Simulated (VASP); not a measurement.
Computed with PBE GGA, VASP's PBE PAW potentials (set 64) (plane waves; VASP 6.6.1).

A VASP calculation is set up with these files.

KPOINTS:
```
Automatic mesh
0
Gamma
7 7 4
0 0 0
```

**INCAR**
```
SYSTEM = MnAs
PREC = Accurate
ENCUT = 300
EDIFF = 1E-6
NELM = 100
ALGO = Normal
LREAL = .FALSE.
LASPH = .TRUE.
ISMEAR = -1
SIGMA = 0.1
GGA = PE
LMAXMIX = 4
LWAVE = .FALSE.
LCHARG = .FALSE.
ISIF = 2
ISPIN = 2
LORBIT = 11
```

**POSCAR**
```
MnAs
1.0
  3.7073820000   0.0000000000   0.0000000000
 -1.8536910000   3.2106870000   0.0000000000
  0.0000000000   0.0000000000   5.6550660000
Mn As
2 2
Cart
  0.0000000000   0.0000000000   0.0000000000
  0.0000000000   0.0000000000   2.8275330000
  1.8536928537   1.0702279298   4.2412995000
 -0.0000018537   2.1404590702   1.4137665000
```

POTCAR, in this order: Mn_pv As (PBE.64 set). Program: vasp_std. The INCAR's line for the spin-polarised start is left out here.

Output of the run:

OSZICAR:
```
       N       E                     dE             d eps       ncg     rms          rms(c)
DAV:   1     0.252597439358E+03    0.25260E+03   -0.15344E+04  2856   0.103E+03
DAV:   2    -0.158996905777E+02   -0.26850E+03   -0.25766E+03  2574   0.330E+02
DAV:   3    -0.305270539785E+02   -0.14627E+02   -0.14267E+02  2908   0.839E+01
DAV:   4    -0.308093976668E+02   -0.28234E+00   -0.28121E+00  2746   0.109E+01
DAV:   5    -0.308127807774E+02   -0.33831E-02   -0.33823E-02  2804   0.137E+00    0.178E+01
DAV:   6    -0.313780764098E+02   -0.56530E+00   -0.33347E+01  2642   0.587E+01    0.204E+01
DAV:   7    -0.282078431695E+02    0.31702E+01   -0.14178E+01  2596   0.416E+01    0.552E+00
DAV:   8    -0.282945275953E+02   -0.86684E-01   -0.96204E-01  2638   0.552E+00    0.287E+00
DAV:   9    -0.282882922786E+02    0.62353E-02   -0.14528E-01  2722   0.312E+00    0.133E+00
DAV:  10    -0.282905004030E+02   -0.22081E-02   -0.18021E-02  2654   0.927E-01    0.609E-01
DAV:  11    -0.282922735782E+02   -0.17732E-02   -0.63010E-03  2698   0.654E-01    0.164E-01
DAV:  12    -0.282924071613E+02   -0.13358E-03   -0.63900E-04  2878   0.198E-01    0.493E-02
DAV:  13    -0.282924086221E+02   -0.14607E-05   -0.46515E-05  2594   0.419E-02    0.219E-02
DAV:  14    -0.282924140893E+02   -0.54672E-05   -0.12890E-05  2694   0.245E-02    0.643E-03
DAV:  15    -0.282924139060E+02    0.18324E-06   -0.11597E-06  1692   0.811E-03
   1 F= -.28292414E+02 E0= -.28249703E+02  d E =-.854219E-01  mag=     6.1834
```

OUTCAR:
```
------------------------ aborting loop because EDIFF is reached ----------------------------------------
  FORCE on cell =-STRESS in cart. coord.  units (eV):
  Direction    XX          YY          ZZ          XY          YZ          ZX
  --------------------------------------------------------------------------------------
  Total       -1.1481363     -1.1481363     -1.9136031      0.0000000     -0.0000000     -0.0000000
  in kB      -27.3275712    -27.3275713    -45.5469668      0.0000000     -0.0000000     -0.0000000
  external PRESSURE =     -33.4007031 kB  Pullay stress =       0.0000000 kB
  volume of cell :       67.31
      direct lattice vectors                 reciprocal lattice vectors
     3.707382000  0.000000000  0.000000000     0.269732118  0.155729911  0.000000000
    -1.853691000  3.210687000  0.000000000     0.000000000  0.311459822  0.000000000
     0.000000000  0.000000000  5.655066000     0.000000000  0.000000000  0.176832596
 POSITION                                       TOTAL-FORCE (eV/Angst)
 -----------------------------------------------------------------------------------
      0.00000      0.00000      0.00000        -0.000000      0.000000      0.000000
      0.00000      0.00000      2.82753        -0.000000      0.000000      0.000000
      1.85369      1.07023      4.24130         0.000000     -0.000000      0.000000
     -0.00000      2.14046      1.41377        -0.000000      0.000000     -0.000000
 -----------------------------------------------------------------------------------
    total drift:                                0.000000     -0.000000      0.000000
  FREE ENERGIE OF THE ION-ELECTRON SYSTEM (eV)
  ---------------------------------------------------
  free  energy   TOTEN  =       -28.2924139060 eV

  energy  without entropy=      -28.2069920558  energy(sigma->0) =      -28.24970298

 total charge

# of ion       s       p       d       tot
------------------------------------------
    1        0.282   6.244   5.060  11.585
    2        0.282   6.244   5.060  11.585
    3        1.225   1.512   0.051   2.788
    4        1.225   1.512   0.051   2.788
--------------------------------------------------
tot          3.014  15.510  10.221  28.746

 magnetization (x)

# of ion       s       p       d       tot
------------------------------------------
    1        0.036   0.025   3.094   3.155
    2        0.036   0.025   3.094   3.155
    3        0.009  -0.140   0.008  -0.124
    4        0.009  -0.140   0.008  -0.124
--------------------------------------------------
tot          0.088  -0.231   6.203   6.061
```
(Selected blocks of OUTCAR.)

At this cut-off the stress carries a Pulay error, which pulls relaxed volumes low. The run has a spin-polarised start. Other spin orders were not tried in this run.

The structure comes from a computed database's MnAs entry; how it stands against other phases isn't given here. The cell was not relaxed at this level.
